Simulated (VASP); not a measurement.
# GdCoPb3 (I4mm) in VASP: single point with PBE+U

Aim: the single point of GdCoPb3 with PBE+U.

Everything below comes from runs of VASP 6.6.1. Logs are shortened: lines on timing, memory, paths and dates and some standing lists are left out, and cuts for length are marked.

### 1 The cell of the first run

Symmetry: I4mm, No. 107, tetragonal system. The conventional cell has a = 4.934 Å, b = 4.934 Å, c = 10.891 Å, α = 90.00°, β = 90.00°, γ = 90.00°. Gd (site symmetry 4mm) has 1 Co at 3.10 Å and 12 Pb at 3.47 to 3.88 Å within 4.1 Å. Pb (site symmetry 4mm) has 1 Co at 2.54 Å and 4 Pb at 3.34 Å within 3.4 Å. Pb (site symmetry 2mm) has 2 Co at 2.55 Å and 2 Pb at 3.34 Å within 3.4 Å. Co (site symmetry 4mm) has 5 Pb at 2.54 to 2.55 Å and 1 Gd at 3.10 Å within 3.4 Å.

### 2 Single point, PBE+U, collinear spin, ferromagnetic start

Input file INCAR:

```
SYSTEM = GdCoPb3
  PREC = Accurate
  ENCUT = 520
  EDIFF = 1E-7
  ISMEAR = -1
  SIGMA = 0.1
  LREAL = .FALSE.
  LASPH = .TRUE.
  NELM = 150
  ALGO = Normal
  ISIF = 2
  LWAVE = .FALSE.
  LCHARG = .FALSE.
  ISPIN = 2
  MAGMOM = 7.1 0 0 0 0
  LORBIT = 11
  LMAXMIX = 6
  LDAU = .TRUE.
  LDAUTYPE = 2
  LDAUL = 3 -1 -1
  LDAUU = 6 0 0
  LDAUJ = 0 0 0
  LDAUPRINT = 1
  GGA = PE
  NBANDS = 46
  KPAR = 4
```

Input file KPOINTS:

```
Automatic mesh
0
G
  12 12 12
  0 0 0
```

Input file POSCAR:

```
GdCoPb3
1.0
   -2.4672364000      2.4672364000      5.4456220000
    2.4672364000     -2.4672364000      5.4456220000
    2.4672364000      2.4672364000     -5.4456220000
Gd Pb Co
1 3 1
Direct
    0.9701032400      0.9701032400      0.0000000000
    0.4517564300      0.4517564300      0.0000000000
    0.2455602500      0.7455602500      0.5000000000
    0.7455602500      0.2455602500      0.5000000000
    0.6850208300      0.6850208300      0.0000000000
```

Potentials or basis: VASP PAW PBE potentials, release 64 (Gd, Pb_d, Co).

Launch:

```
$ cat potpaw_PBE.64/Gd/POTCAR potpaw_PBE.64/Pb_d/POTCAR potpaw_PBE.64/Co/POTCAR > POTCAR
$ mpirun -np 4 vasp_std > vasp.out
```

OUTCAR:

```text
SYSTEM = GdCoPb3
   PREC = Accurate
   ENCUT = 520
   EDIFF = 1E-7
   ISMEAR = -1
   LREAL = .FALSE.
   LASPH = .TRUE.
   NELM = 150
   ISIF = 2
   ISPIN = 2
   LORBIT = 11
   GGA = PE

 ion  position               nearest neighbor table
   1  0.970  0.970  0.000-   5 3.10   4 3.47   3 3.47   4 3.47   3 3.47   2 3.49   2 3.49   2 3.49
                             2 3.49
   2  0.452  0.452  0.000-   5 2.54   4 3.34   3 3.34   3 3.34   4 3.34   1 3.49   1 3.49   1 3.49
                             1 3.49   3 4.04   4 4.04   3 4.04   4 4.04
   3  0.246  0.746  0.500-   5 2.55   5 2.55   2 3.34   2 3.34   1 3.47   1 3.47   4 3.49   4 3.49
                             4 3.49   4 3.49   2 4.04   2 4.04
   4  0.746  0.246  0.500-   5 2.55   5 2.55   2 3.34   2 3.34   1 3.47   1 3.47   3 3.49   3 3.49
                             3 3.49   3 3.49   2 4.04   2 4.04
   5  0.685  0.685  0.000-   2 2.54   4 2.55   3 2.55   3 2.55   4 2.55   1 3.10

  LATTYP: Found a body centered tetragonal cell.
 ALAT       =     4.9344728000
 C/A-ratio  =     2.2071747969

  Lattice vectors:

 A1 = (  -2.4672364000,   2.4672364000,   5.4456220000)
 A2 = (   2.4672364000,  -2.4672364000,   5.4456220000)
 A3 = (   2.4672364000,   2.4672364000,  -5.4456220000)

Analysis of symmetry for initial positions (statically):
=====================================================================
 Subroutine PRICEL returns:
 Original cell was already a primitive cell.

 Routine SETGRP: Setting up the symmetry group for a
 body centered tetragonal supercell.

 Subroutine GETGRP returns: Found  8 space group operations
 (whereof  8 operations were pure point group operations)
 out of a pool of 16 trial point group operations.

The static configuration has the point symmetry C_4v.

Analysis of symmetry for dynamics (positions and initial velocities):
=====================================================================
 Subroutine PRICEL returns:
 Original cell was already a primitive cell.

 Routine SETGRP: Setting up the symmetry group for a
 body centered tetragonal supercell.

 Subroutine GETGRP returns: Found  8 space group operations
 (whereof  8 operations were pure point group operations)
 out of a pool of 16 trial point group operations.

The dynamic configuration has the point symmetry C_4v.

Analysis of structural, dynamic, and magnetic symmetry:
=====================================================================
 Subroutine PRICEL returns:
 Original cell was already a primitive cell.

 Routine SETGRP: Setting up the symmetry group for a
 body centered tetragonal supercell.

 Subroutine GETGRP returns: Found  8 space group operations
 (whereof  8 operations were pure point group operations)
 out of a pool of 16 trial point group operations.

The overall configuration has the point symmetry C_4v.
[... 145 lines left out ...]

atom =   1  type =  1  l = 3

 onsite density matrix

spin component  1

  0.9909 -0.0000  0.0000  0.0000  0.0000  0.0000 -0.0000
 -0.0000  0.9910 -0.0000 -0.0000 -0.0000  0.0000 -0.0000
  0.0000 -0.0000  0.9912 -0.0000 -0.0000 -0.0000  0.0000
  0.0000 -0.0000 -0.0000  0.9908 -0.0000  0.0000 -0.0000
  0.0000 -0.0000 -0.0000 -0.0000  0.9912 -0.0000 -0.0000
  0.0000  0.0000 -0.0000  0.0000 -0.0000  0.9911  0.0000
 -0.0000 -0.0000  0.0000 -0.0000 -0.0000  0.0000  0.9909

spin component  2

  0.0022  0.0000 -0.0005  0.0000 -0.0000  0.0000 -0.0000
  0.0000  0.0020  0.0000  0.0000 -0.0000 -0.0000  0.0000
 -0.0005  0.0000  0.0032  0.0000  0.0000  0.0000 -0.0000
  0.0000  0.0000  0.0000  0.0029 -0.0000 -0.0000  0.0000
 -0.0000 -0.0000  0.0000 -0.0000  0.0032  0.0000  0.0005
  0.0000 -0.0000  0.0000 -0.0000  0.0000  0.0028 -0.0000
 -0.0000  0.0000 -0.0000  0.0000  0.0005 -0.0000  0.0022

 occupancies and eigenvectors

  o =  0.0020  v =  0.0000  0.0000  0.0000  0.0000  0.0000  0.0000  0.0000  0.0000  1.0000 -0.0000 -0.0000 -0.0000  0.0000  0.0000      0.0000  0.0000  0.0000  0.0000  0.0000  0.0000  0.0000  0.0000  0.0000  0.0000  0.0000  0.0000  0.0000  0.0000
  o =  0.0020  v =  0.0000  0.0000  0.0000  0.0000  0.0000  0.0000  0.0000 -0.9222  0.0000 -0.3868  0.0000 -0.0000  0.0000 -0.0000      0.0000  0.0000  0.0000  0.0000  0.0000  0.0000  0.0000  0.0000  0.0000  0.0000  0.0000  0.0000  0.0000  0.0000
  o =  0.0020  v =  0.0000  0.0000  0.0000  0.0000  0.0000  0.0000  0.0000  0.0000  0.0000 -0.0000  0.0000  0.3868 -0.0000 -0.9222      0.0000  0.0000  0.0000  0.0000  0.0000  0.0000  0.0000  0.0000  0.0000  0.0000  0.0000  0.0000  0.0000  0.0000
  o =  0.0028  v =  0.0000  0.0000  0.0000  0.0000  0.0000  0.0000  0.0000  0.0000  0.0000 -0.0000 -0.0000  0.0000 -1.0000  0.0000      0.0000  0.0000  0.0000  0.0000  0.0000  0.0000  0.0000  0.0000  0.0000  0.0000  0.0000  0.0000  0.0000  0.0000
  o =  0.0029  v =  0.0000  0.0000  0.0000  0.0000  0.0000  0.0000  0.0000  0.0000  0.0000  0.0000  1.0000  0.0000 -0.0000  0.0000      0.0000  0.0000  0.0000  0.0000  0.0000  0.0000  0.0000  0.0000  0.0000  0.0000  0.0000  0.0000  0.0000  0.0000
  o =  0.0034  v =  0.0000  0.0000  0.0000  0.0000  0.0000  0.0000  0.0000  0.0000  0.0000 -0.0000 -0.0000  0.9222  0.0000  0.3868      0.0000  0.0000  0.0000  0.0000  0.0000  0.0000  0.0000  0.0000  0.0000  0.0000  0.0000  0.0000  0.0000  0.0000
  o =  0.0034  v =  0.0000  0.0000  0.0000  0.0000  0.0000  0.0000  0.0000 -0.3868  0.0000  0.9222 -0.0000  0.0000 -0.0000  0.0000      0.0000  0.0000  0.0000  0.0000  0.0000  0.0000  0.0000  0.0000  0.0000  0.0000  0.0000  0.0000  0.0000  0.0000
  o =  0.9908  v =  0.0000  0.0000 -0.0000 -1.0000 -0.0000  0.0000  0.0000  0.0000  0.0000  0.0000  0.0000  0.0000  0.0000  0.0000      0.0000  0.0000  0.0000  0.0000  0.0000  0.0000  0.0000  0.0000  0.0000  0.0000  0.0000  0.0000  0.0000  0.0000
  o =  0.9909  v =  0.0000 -0.0000 -0.0000  0.0000  0.0003  0.0000  1.0000  0.0000  0.0000  0.0000  0.0000  0.0000  0.0000  0.0000      0.0000  0.0000  0.0000  0.0000  0.0000  0.0000  0.0000  0.0000  0.0000  0.0000  0.0000  0.0000  0.0000  0.0000
  o =  0.9909  v =  1.0000 -0.0000 -0.0003  0.0000 -0.0000 -0.0000 -0.0000  0.0000  0.0000  0.0000  0.0000  0.0000  0.0000  0.0000      0.0000  0.0000  0.0000  0.0000  0.0000  0.0000  0.0000  0.0000  0.0000  0.0000  0.0000  0.0000  0.0000  0.0000
  o =  0.9910  v =  0.0000  1.0000  0.0000  0.0000 -0.0000 -0.0000  0.0000  0.0000  0.0000  0.0000  0.0000  0.0000  0.0000  0.0000      0.0000  0.0000  0.0000  0.0000  0.0000  0.0000  0.0000  0.0000  0.0000  0.0000  0.0000  0.0000  0.0000  0.0000
  o =  0.9911  v = -0.0000 -0.0000 -0.0000 -0.0000 -0.0000 -1.0000  0.0000  0.0000  0.0000  0.0000  0.0000  0.0000  0.0000  0.0000      0.0000  0.0000  0.0000  0.0000  0.0000  0.0000  0.0000  0.0000  0.0000  0.0000  0.0000  0.0000  0.0000  0.0000
  o =  0.9912  v = -0.0000 -0.0000 -0.0000  0.0000 -1.0000  0.0000  0.0003  0.0000  0.0000  0.0000  0.0000  0.0000  0.0000  0.0000      0.0000  0.0000  0.0000  0.0000  0.0000  0.0000  0.0000  0.0000  0.0000  0.0000  0.0000  0.0000  0.0000  0.0000
  o =  0.9912  v =  0.0003 -0.0000  1.0000 -0.0000 -0.0000 -0.0000  0.0000  0.0000  0.0000  0.0000  0.0000  0.0000  0.0000  0.0000      0.0000  0.0000  0.0000  0.0000  0.0000  0.0000  0.0000  0.0000  0.0000  0.0000  0.0000  0.0000  0.0000  0.0000

 number of electron      69.0000005 magnetization       7.1096445

 Free energy of the ion-electron system (eV)
  ---------------------------------------------------
  ext. energy  EPLUGINS =         0.00000000
  ---------------------------------------------------
  free energy    TOTEN  =       -29.20926359 eV

  energy without entropy =      -29.11101334  energy(sigma->0) =      -29.16013846

 E-fermi :   6.6833     XC(G=0): -10.4256

 val. band max:        6.6805844423   @ k =  -0.1667   0.2500   0.0833
 cond. band min:       6.6834452327   @ k =  -0.3333   0.0833   0.0000
 fundamental gap:      0.0028607904
 Fermi energy:         6.6833400727

 spin component 1

 k-point     1 :       0.0000    0.0000    0.0000
  band No.  band energies     occupation
      1     -39.8085      1.00000
      2     -17.1060      1.00000
      3     -17.1060      1.00000
      4     -17.0453      1.00000
      5     -10.3716      1.00000
      6     -10.3379      1.00000
[... 2345 lines left out ...]
     45      10.2461      0.00000
     46      10.4949      0.00000

 [... further k-points ...]

------------------------ aborting loop because EDIFF is reached ----------------------------------------

  FORCE on cell =-STRESS in cart. coord.  units (eV):
  Direction    XX          YY          ZZ          XY          YZ          ZX
  --------------------------------------------------------------------------------------
  -------------------------------------------------------------------------------------
  Total       -0.0076732     -0.0076732     -0.0827777      0.0000000      0.0000000      0.0000000
  in kB       -0.0927166     -0.0927166     -1.0002189      0.0000000      0.0000000      0.0000000
  external PRESSURE =      -0.3952174 kB  Pullay stress =       0.0000000 kB

 VOLUME and BASIS-vectors are now :
 -----------------------------------------------------------------------------
  energy-cutoff  :      520.00
  volume of cell :      132.60
      direct lattice vectors                 reciprocal lattice vectors
    -2.467236400  2.467236400  5.445622000     0.000000000  0.202655895  0.091816876
     2.467236400 -2.467236400  5.445622000     0.202655895  0.000000000  0.091816876
     2.467236400  2.467236400 -5.445622000     0.202655895  0.202655895  0.000000000

 POSITION                                       TOTAL-FORCE (eV/Angst)
 -----------------------------------------------------------------------------------
      0.00000      0.00000     10.56563         0.000000      0.000000      0.006162
      0.00000      0.00000      4.92019         0.000000      0.000000      0.004587
      2.46724      0.00000      2.67446        -0.000000      0.000000     -0.003460
      0.00000      2.46724      2.67446         0.000000     -0.000000     -0.003460
      0.00000      0.00000      7.46073        -0.000000     -0.000000     -0.003828
 -----------------------------------------------------------------------------------
    total drift:                                0.000001      0.000001      0.001667

  FREE ENERGIE OF THE ION-ELECTRON SYSTEM (eV)
  ---------------------------------------------------
  free  energy   TOTEN  =       -29.2092635913 eV

  energy  without entropy=      -29.1110133354  energy(sigma->0) =      -29.16013846

 total charge

# of ion       s       p       d       f       tot
--------------------------------------------------
    1        2.025   5.580   0.542   6.950  15.097
    2        1.302   0.976   9.807   0.000  12.085
    3        1.312   0.942   9.825   0.000  12.078
    4        1.312   0.942   9.825   0.000  12.078
    5        0.399   0.389   7.502   0.000   8.290
--------------------------------------------------
tot          6.350   8.829  37.500   6.950  59.629

 magnetization (x)

# of ion       s       p       d       f       tot
--------------------------------------------------
    1       -0.003  -0.089   0.130   6.914   6.952
    2       -0.003   0.002   0.000   0.000  -0.001
    3        0.000  -0.010   0.001   0.000  -0.008
    4        0.000  -0.010   0.001   0.000  -0.008
    5       -0.004  -0.003  -0.156   0.000  -0.164
--------------------------------------------------
tot         -0.009  -0.110  -0.023   6.914   6.771
```

It took 13 min on 4 MPI ranks of Intel Xeon 6975P-C (Granite Rapids), shared host; peak memory 1.6 GiB.

Results:

- Free energy: -29.2093 eV
- Pressure: 0.0 GPa
- Largest force: 0.006 eV/Å
- Net moment: 7.11 μB per cell
- Site moments: Gd +6.95; Pb -0.00, -0.01; Co -0.16 μB
- Valence electrons inside the program's atomic spheres: Gd 15.10; Pb 12.09, 12.08; Co 8.29

Forces on the atoms (eV/Å):
```
Gd   0.000  0.000  0.006
Pb   0.000  0.000  0.005
Pb   0.000  0.000 -0.003
Pb   0.000  0.000 -0.003
Co   0.000  0.000 -0.004
```

Stress tensor (GPa, compression positive):
```
-0.01  0.00  0.00
 0.00 -0.01  0.00
 0.00  0.00 -0.10
```

Levels at points of the mesh, in eV from the Fermi level:
Spin up:
```tsv
k point	band 36	band 37	band 38	band 39	band 40	band 41
(0.00, 0.00, 0.00)	-0.97	-0.97	0.08	0.27	0.27	0.97
(0.50, 0.00, 0.00)	-1.27	-0.72	-0.23	0.17	0.72	1.14
(0.50, 0.50, 0.00)	-1.11	-0.77	-0.52	0.71	1.31	1.34
(0.50, 0.50, 0.50)	-0.84	-0.55	0.80	1.11	1.11	1.16
```
Spin down:
```csv
k point,band 27,band 28,band 29,band 30,band 31,band 32,band 33,band 34,band 35,band 36
"(0.00, 0.00, 0.00)",-1.44,-1.23,-1.01,-1.01,0.10,0.20,0.20,1.39,2.02,2.08
"(0.50, 0.00, 0.00)",-1.65,-1.48,-1.25,-0.43,-0.24,0.20,0.75,1.21,1.39,2.12
"(0.50, 0.50, 0.00)",-1.87,-1.42,-1.07,-0.82,-0.64,0.83,1.37,1.98,2.07,2.13
"(0.50, 0.50, 0.50)",-1.43,-1.22,-0.91,-0.49,1.28,1.55,1.62,1.62,1.70,1.78
```

Eigenvalues of the final occupation matrices:
| site | spin | trace | eigenvalues |
| --- | --- | --- | --- |
| site 1 f | 1 | 6.94 | 0.99 0.99 0.99 0.99 0.99 0.99 0.99 |
| site 1 f | 2 | 0.02 | 0.00 0.00 0.00 0.00 0.00 0.00 0.00 |

Caveat: spin-orbit coupling is left out, which moves the levels of the heavy elements. The state reached can hang on the start; a lower one may exist.
